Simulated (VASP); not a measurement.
Consider the following.

```
CELL_PARAMETERS angstrom
      4.39571     0.00000     0.00000
      0.00000     6.21647     0.00000
      0.00000     0.00000    32.81927
ATOMIC_POSITIONS crystal
  Pb 0.00000 0.00000 0.26777
  Pb 0.50000 0.50000 0.32349
  Pb 0.00000 0.00000 0.40304
  Pb 0.50000 0.50000 0.46171
  Pb 0.00000 0.00000 0.53829
  Pb 0.50000 0.50000 0.59696
  Pb 0.00000 0.00000 0.67651
  Pb 0.50000 0.50000 0.73223
  Se 0.50000 0.00000 0.32522
  Se 0.00000 0.50000 0.26543
  Se 0.50000 0.00000 0.46315
  Se 0.00000 0.50000 0.40165
  Se 0.50000 0.00000 0.59835
  Se 0.00000 0.50000 0.53685
  Se 0.50000 0.00000 0.73457
  Se 0.00000 0.50000 0.67478
```

These are PBE GGA, VASP's PBE PAW potentials (set 64) (plane waves; VASP 6.6.1) values and carry that method's errors. Numerical set-up: PREC = Normal, 400 eV cut-off, 5×4×1 Γ-centred mesh, Gaussian smearing of 0.050 eV, potentials Pb_d Se.

### Question
What does the run give for the energy per atom (σ→0)?

### Answer

```
Quantity                        Value
---------------------  --------------
energy per atom (σ→0)  -4.035 eV/atom
```

The cell is a thin slab with vacuum, built from PbSe (rock salt): (110) face.
